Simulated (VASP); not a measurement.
Output of a VASP run:

### OSZICAR
```
       N       E                     dE             d eps       ncg     rms          rms(c)
DAV:   1     0.117192182437E+03    0.11719E+03   -0.57379E+03   150   0.704E+02
DAV:   2    -0.281662681821E+01   -0.12001E+03   -0.11703E+03   245   0.154E+02
DAV:   3    -0.132762804958E+02   -0.10460E+02   -0.10397E+02   185   0.537E+01
DAV:   4    -0.134867521014E+02   -0.21047E+00   -0.21003E+00   238   0.863E+00
DAV:   5    -0.134884132247E+02   -0.16611E-02   -0.16611E-02   215   0.771E-01    0.941E+00
DAV:   6    -0.131818564020E+02    0.30656E+00   -0.29510E+00   150   0.163E+01    0.618E+00
DAV:   7    -0.130193729092E+02    0.16248E+00   -0.92497E-01   178   0.101E+01    0.278E+00
DAV:   8    -0.129762221618E+02    0.43151E-01   -0.10435E-01   206   0.287E+00    0.868E-01
DAV:   9    -0.129730985377E+02    0.31236E-02   -0.29096E-02   206   0.155E+00    0.353E-01
DAV:  10    -0.129728326172E+02    0.26592E-03   -0.38801E-03   192   0.525E-01    0.116E-01
DAV:  11    -0.129728136319E+02    0.18985E-04   -0.11769E-04   206   0.668E-02    0.848E-02
DAV:  12    -0.129727972910E+02    0.16341E-04   -0.37236E-05   178   0.345E-02    0.325E-02
DAV:  13    -0.129727916883E+02    0.56027E-05   -0.70006E-05   185   0.408E-02    0.164E-02
DAV:  14    -0.129728220324E+02   -0.30344E-04   -0.87620E-06   178   0.154E-02    0.114E-02
DAV:  15    -0.129728447874E+02   -0.22755E-04   -0.90746E-06   185   0.162E-02    0.923E-03
DAV:  16    -0.129728576067E+02   -0.12819E-04   -0.53947E-06   177   0.102E-02    0.423E-03
DAV:  17    -0.129728863868E+02   -0.28780E-04   -0.19511E-06   139   0.936E-03    0.430E-03
DAV:  18    -0.129729070883E+02   -0.20701E-04   -0.58673E-07   131   0.305E-03    0.213E-03
DAV:  19    -0.129729095995E+02   -0.25112E-05   -0.11983E-07   166   0.322E-03    0.104E-03
DAV:  20    -0.129729127929E+02   -0.31935E-05   -0.16461E-07   131   0.165E-03    0.468E-04
DAV:  21    -0.129729129183E+02   -0.12534E-06   -0.72207E-09   152   0.462E-04
   1 F= -.12972913E+02 E0= -.12968630E+02  d E =-.856522E-02
```

OUTCAR:
```
------------------------ aborting loop because EDIFF is reached ----------------------------------------
  FORCE on cell =-STRESS in cart. coord.  units (eV):
  Direction    XX          YY          ZZ          XY          YZ          ZX
  --------------------------------------------------------------------------------------
  Total       -3.0672179     -3.0672183     -6.0984068      0.0000000      0.0000000      0.0000000
  in kB      -20.6647492    -20.6647516    -41.0867602      0.0000000      0.0000000      0.0000000
  external PRESSURE =     -27.4720870 kB  Pullay stress =       0.0000000 kB
  volume of cell :      237.81
      direct lattice vectors                 reciprocal lattice vectors
     3.988280000  0.000000000  0.000000000     0.250734653  0.144761711  0.000000000
    -1.994140000  3.453952000  0.000000000     0.000000000  0.289523421  0.000000000
     0.000000000  0.000000000 17.263273000     0.000000000  0.000000000  0.057926443
  FREE ENERGIE OF THE ION-ELECTRON SYSTEM (eV)
  ---------------------------------------------------
  free  energy   TOTEN  =       -12.9729129183 eV

  energy  without entropy=      -12.9643477014  energy(sigma->0) =      -12.96863031
```
(Selected blocks of OUTCAR.)

POSCAR:
```
Te2Pt
1
    3.9882800000     0.0000000000     0.0000000000
   -1.9941400000     3.4539520000     0.0000000000
    0.0000000000     0.0000000000    17.2632730000
Pt Te
1 2
Direct
  0.0000000000   0.0000000000   0.5000000000
  0.3333330000   0.6666670000   0.5945150000
  0.6666670000   0.3333330000   0.4054850000
```

Task: Write an INCAR and KPOINTS that could have produced this output.

Result: This is not unique; one that fits is the input of the run itself, PBE GGA, plane waves, VASP's PBE PAW potentials (set 64).

**KPOINTS**
```
Automatic mesh
0
Gamma
5 5 1
0 0 0
```

**INCAR**
```
ISIF  =  2
LREAL  =  .FALSE.   # projection in real space or not
NELM  =  100
LCHARG  =  .FALSE.
SYSTEM  =  Te2Pt
LASPH  =  .TRUE.
ISMEAR  =  0   # Gaussian
LWAVE  =  .FALSE.
LMAXMIX  =  6
EDIFF  =  1E-6   # SCF stop (eV)
PREC  =  Accurate
ENCUT  =  300   # plane-wave cut-off (eV)
GGA  =  PE
ALGO  =  Normal   # blocked Davidson
SIGMA  =  0.1   # width (eV)
```

POTCAR, in this order: Pt Te (PBE.64 set). Program: vasp_std.

At this cut-off the stress carries a Pulay error, which pulls relaxed volumes low. The cell holds a wide vacuum, so values per volume refer to the whole cell.

The cell is a sheet with vacuum, built from a generated structure.
